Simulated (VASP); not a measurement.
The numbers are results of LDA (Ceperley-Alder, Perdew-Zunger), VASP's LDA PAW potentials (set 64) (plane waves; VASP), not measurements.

Input for VASP

File POSCAR:
```
SiMo3
1
    4.9517990000     0.0000000000     0.0000000000
    0.0000000000     4.9517990000     0.0000000000
    0.0000000000     0.0000000000     4.9517990000
Si Mo
2 6
Direct
  0.5000000000   0.5000000000   0.5000000000
  0.0000000000   0.0000000000   0.0000000000
  0.0000000000   0.5000000000   0.2500000000
  0.0000000000   0.5000000000   0.7500000000
  0.2500000000   0.0000000000   0.5000000000
  0.7500000000   0.0000000000   0.5000000000
  0.5000000000   0.2500000000   0.0000000000
  0.5000000000   0.7500000000   0.0000000000
```

### KPOINTS
```
kpoints
0
G
  6 6 6
0.5 0.5 0.5
```

**INCAR**
```
! general
SYSTEM   =  SiMo3
PREC     =  Accurate
ENCUT    =  240
LREAL    =  .FALSE.
LASPH    =  .TRUE.

! electronic loop
EDIFF    =  1E-6
NELM     =  100
ALGO     =  Normal
LMAXMIX  =  4

! smearing
ISMEAR   =  0
SIGMA    =  0.272

! ions
ISIF     =  2

! output
LWAVE    =  .FALSE.
LCHARG   =  .FALSE.
```

POTCAR, in this order: Si Mo_sv (LDA.64 set). Program: vasp_std.

The resulting files:

File OUTCAR:
```
 ion  position               nearest neighbor table
   1  0.500  0.500  0.500-   3 2.77   4 2.77   5 2.77   6 2.77   7 2.77   8 2.77   7 2.77   8 2.77
                             5 2.77   6 2.77   3 2.77   4 2.77
   2  0.000  0.000  0.000-   3 2.77   4 2.77   5 2.77   6 2.77   7 2.77   8 2.77   5 2.77   6 2.77
                             3 2.77   4 2.77   7 2.77   8 2.77
   3  0.000  0.500  0.250-   4 2.48   4 2.48   1 2.77   2 2.77   2 2.77   1 2.77   8 3.03   5 3.03
                             6 3.03   5 3.03   6 3.03   7 3.03   7 3.03   8 3.03
   4  0.000  0.500  0.750-   3 2.48   3 2.48   1 2.77   2 2.77   2 2.77   1 2.77   8 3.03   5 3.03
                             6 3.03   5 3.03   6 3.03   7 3.03   7 3.03   8 3.03
   5  0.250  0.000  0.500-   6 2.48   6 2.48   1 2.77   2 2.77   1 2.77   2 2.77   8 3.03   4 3.03
                             7 3.03   8 3.03   3 3.03   3 3.03   4 3.03   7 3.03
   6  0.750  0.000  0.500-   5 2.48   5 2.48   1 2.77   2 2.77   1 2.77   2 2.77   8 3.03   4 3.03
                             7 3.03   8 3.03   3 3.03   3 3.03   4 3.03   7 3.03
   7  0.500  0.250  0.000-   8 2.48   8 2.48   1 2.77   1 2.77   2 2.77   2 2.77   3 3.03   4 3.03
                             5 3.03   6 3.03   5 3.03   6 3.03   3 3.03   4 3.03
   8  0.500  0.750  0.000-   7 2.48   7 2.48   1 2.77   1 2.77   2 2.77   2 2.77   3 3.03   4 3.03
                             5 3.03   6 3.03   5 3.03   6 3.03   3 3.03   4 3.03
  LATTYP: Found a simple cubic cell.
 ALAT       =     4.9517990000
 Subroutine PRICEL returns:
 Original cell was already a primitive cell.
 Subroutine GETGRP returns: Found 48 space group operations
The static configuration has the point symmetry T_h .
 The point group associated with its full space group is O_h .
The dynamic configuration has the point symmetry T_h .
 Subroutine INISYM returns: Found 48 space group operations
 Subroutine IBZKPT returns following result:
 Found     10 irreducible k-points:

 Following reciprocal coordinates:
            Coordinates               Weight
  0.083333  0.083333  0.083333      8.000000
  0.250000  0.083333  0.083333     24.000000
  0.416667  0.083333  0.083333     24.000000
  0.250000  0.250000  0.083333     24.000000
  0.416667  0.250000  0.083333     48.000000
  0.416667  0.416667  0.083333     24.000000
  0.250000  0.250000  0.250000      8.000000
  0.416667  0.250000  0.250000     24.000000
  0.416667  0.416667  0.250000     24.000000
...
```

### OSZICAR
```
       N       E                     dE             d eps       ncg     rms          rms(c)
DAV:   1     0.695132374785E+03    0.69513E+03   -0.38434E+04  1276   0.982E+02
DAV:   2    -0.556812543444E+02   -0.75081E+03   -0.72537E+03  1209   0.400E+02
DAV:   3    -0.910097401743E+02   -0.35328E+02   -0.34115E+02  1393   0.725E+01
DAV:   4    -0.917216491664E+02   -0.71191E+00   -0.70520E+00  1352   0.861E+00
DAV:   5    -0.917357895718E+02   -0.14140E-01   -0.14120E-01  1332   0.111E+00    0.399E+01
DAV:   6    -0.876001970085E+02    0.41356E+01   -0.15128E+01  1229   0.182E+01    0.993E+00
DAV:   7    -0.872540163350E+02    0.34618E+00   -0.90864E-01  1392   0.403E+00    0.307E+00
DAV:   8    -0.871859524784E+02    0.68064E-01   -0.16716E-01  1237   0.126E+00    0.638E-01
DAV:   9    -0.871843425874E+02    0.16099E-02   -0.89970E-03  1313   0.308E-01    0.369E-01
DAV:  10    -0.871839619458E+02    0.38064E-03   -0.10126E-03  1386   0.192E-01    0.106E-01
DAV:  11    -0.871839714753E+02   -0.95295E-05   -0.19451E-05  1321   0.217E-02    0.283E-02
DAV:  12    -0.871839697527E+02    0.17226E-05   -0.77077E-06  1289   0.170E-02    0.432E-03
DAV:  13    -0.871839697724E+02   -0.19625E-07   -0.26380E-07   777   0.209E-03
   1 F= -.87183970E+02 E0= -.87114514E+02  d E =-.138912E+00
```

OUTCAR:
```
------------------------ aborting loop because EDIFF is reached ----------------------------------------
  FORCE on cell =-STRESS in cart. coord.  units (eV):
  Direction    XX          YY          ZZ          XY          YZ          ZX
  --------------------------------------------------------------------------------------
  Total      -17.2701565    -17.2701565    -17.2701565     -0.0000000      0.0000000     -0.0000000
  in kB     -227.8860973   -227.8860973   -227.8860973     -0.0000000      0.0000000     -0.0000000
  external PRESSURE =    -227.8860973 kB  Pullay stress =       0.0000000 kB
  volume of cell :      121.42
      direct lattice vectors                 reciprocal lattice vectors
     4.951799000  0.000000000  0.000000000     0.201946808  0.000000000  0.000000000
     0.000000000  4.951799000  0.000000000     0.000000000  0.201946808  0.000000000
     0.000000000  0.000000000  4.951799000     0.000000000  0.000000000  0.201946808
 POSITION                                       TOTAL-FORCE (eV/Angst)
 -----------------------------------------------------------------------------------
      2.47590      2.47590      2.47590         0.000000      0.000000     -0.000000
      0.00000      0.00000      0.00000         0.000000      0.000000     -0.000000
      0.00000      2.47590      1.23795         0.000000      0.000000     -0.000000
      0.00000      2.47590      3.71385        -0.000000      0.000000      0.000000
      1.23795      0.00000      2.47590        -0.000000     -0.000000      0.000000
      3.71385      0.00000      2.47590         0.000000      0.000000     -0.000000
      2.47590      1.23795      0.00000         0.000000      0.000000      0.000000
      2.47590      3.71385      0.00000        -0.000000     -0.000000     -0.000000
 -----------------------------------------------------------------------------------
    total drift:                                0.000000      0.000000     -0.000000
  FREE ENERGIE OF THE ION-ELECTRON SYSTEM (eV)
  ---------------------------------------------------
  free  energy   TOTEN  =       -87.1839697724 eV

  energy  without entropy=      -87.0450577551  energy(sigma->0) =      -87.11451376
```
(Selected blocks of OUTCAR.)

At this cut-off the stress carries a Pulay error, which pulls relaxed volumes low.

The structure comes from a computed database's SiMo3 entry; how it stands against other phases isn't given here. The cell was scaled from that entry's and not relaxed at this level, so the large negative pressure isn't that of an equilibrium cell. The run is one of a series of settings (ENCUT = 240, GGA removed, KPOINTS 6×6×6 Γ-centred mesh shifted by (0.5, 0.5, 0.5), POTCAR Si Mo_sv (LDA.64 set) against the base run), some of them coarse on purpose.
